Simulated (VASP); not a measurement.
OSZICAR of a VASP run on Te (trig):

File OSZICAR:
```
       N       E                     dE             d eps       ncg     rms          rms(c)
DAV:   1     0.751031473252E+02    0.75103E+02   -0.67445E+03   624   0.109E+03
DAV:   2    -0.500365720987E+01   -0.80107E+02   -0.76625E+02   841   0.160E+02
DAV:   3    -0.959011800366E+01   -0.45865E+01   -0.45490E+01   754   0.436E+01
DAV:   4    -0.965045046473E+01   -0.60332E-01   -0.60309E-01   699   0.606E+00
DAV:   5    -0.965164698596E+01   -0.11965E-02   -0.11965E-02   749   0.903E-01    0.179E+01
DAV:   6    -0.964735298067E+01    0.42940E-02   -0.11661E-03   689   0.261E-01    0.108E+01
DAV:   7    -0.964484231599E+01    0.25107E-02   -0.18167E-03   684   0.329E-01    0.879E-02
DAV:   8    -0.964485651659E+01   -0.14201E-04   -0.92835E-05   744   0.655E-02    0.862E-02
DAV:   9    -0.964485797554E+01   -0.14590E-05   -0.64927E-06   684   0.211E-02    0.577E-02
DAV:  10    -0.964485592020E+01    0.20553E-05   -0.28092E-07   709   0.454E-03    0.983E-03
DAV:  11    -0.964485588393E+01    0.36261E-07   -0.39137E-08   402   0.128E-03
   1 F= -.28900094E+01 E0= -.28899638E+01  d E =-.289001E+01
```

Which electronic solver shows in the log?

It is blocked Davidson (ALGO = Normal, or the opening steps of other solvers). The INCAR had ALGO = Normal.

Can the final energy be trusted as converged?

Self-consistency was reached. It stopped with EDIFF = 1E-7, NELM = 100, NSW = 40 and EDIFFG = -0.01 after 1 ionic step (PBEsol GGA, plane waves, VASP's PBE PAW potentials (set 64)).

The run continues a relaxation of Te under an external pressure of 15 GPa, so F in the last line is an enthalpy: it includes the pressure–volume term, which the energies in the DAV lines lack. The relaxation began from the trigonal chain structure, but the chains are gone: each atom now has six equal neighbours at 3.01 Å. The k-mesh is coarse (spacing up to 0.34 per Å, 2π included), so the numbers may not be converged in it.
